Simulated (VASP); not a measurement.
Here is the system:

```
Si
1.0
    4.71220     2.72059     1.88437
   -4.71220     2.72059     1.88437
    0.00000    -5.44118     1.88437
Si
8
Direct
  0.01625   0.71436   0.51792
  0.98375   0.28564   0.48208
  0.51792   0.01625   0.71436
  0.48208   0.98375   0.28564
  0.71436   0.51792   0.01625
  0.28564   0.48208   0.98375
  0.71303   0.71303   0.71303
  0.28697   0.28697   0.28697
```

Level of theory: r2SCAN meta-GGA, VASP's PBE PAW potentials (set 64) (plane waves; VASP). Run with 400 eV cut-off, 6×6×6 Γ-centred mesh, tetrahedra with Blöchl corrections, potentials Si.

Q: Tabulate the total density of states (states/eV per cell) against energy (eV; zero at the valence-band maximum or, without a gap, the Fermi level).

A: 
```json
[
 {"E (eV)": "-9.91", "DOS (states/eV)": "2.43"},
 {"E (eV)": "-9.30", "DOS (states/eV)": "4.02"},
 {"E (eV)": "-8.80", "DOS (states/eV)": "1.17"},
 {"E (eV)": "-8.29", "DOS (states/eV)": "1.81"},
 {"E (eV)": "-7.69", "DOS (states/eV)": "1.57"},
 {"E (eV)": "-7.08", "DOS (states/eV)": "3.60"},
 {"E (eV)": "-6.58", "DOS (states/eV)": "0.84"},
 {"E (eV)": "-6.07", "DOS (states/eV)": "2.69"},
 {"E (eV)": "-5.47", "DOS (states/eV)": "2.59"},
 {"E (eV)": "-4.86", "DOS (states/eV)": "2.11"},
 {"E (eV)": "-4.36", "DOS (states/eV)": "3.36"},
 {"E (eV)": "-3.85", "DOS (states/eV)": "4.07"},
 {"E (eV)": "-3.25", "DOS (states/eV)": "4.22"},
 {"E (eV)": "-2.64", "DOS (states/eV)": "4.46"},
 {"E (eV)": "-2.13", "DOS (states/eV)": "5.69"},
 {"E (eV)": "-1.63", "DOS (states/eV)": "4.67"},
 {"E (eV)": "-1.02", "DOS (states/eV)": "1.85"},
 {"E (eV)": "-0.42", "DOS (states/eV)": "0.33"},
 {"E (eV)": "0.09", "DOS (states/eV)": "0.02"},
 {"E (eV)": "0.59", "DOS (states/eV)": "2.71"},
 {"E (eV)": "1.20", "DOS (states/eV)": "2.73"},
 {"E (eV)": "1.80", "DOS (states/eV)": "4.16"},
 {"E (eV)": "2.31", "DOS (states/eV)": "4.59"}
]
```
The run held 21 bands, only five of them empty, so the table stops where these run out, and its topmost values may miss states from higher bands.
Within 2 eV below the Fermi level the largest weight inside VASP's projection spheres is Si p.

The structure comes from a computed database's Si entry (R-3); how it stands against other phases isn't given here. It was relaxed first.
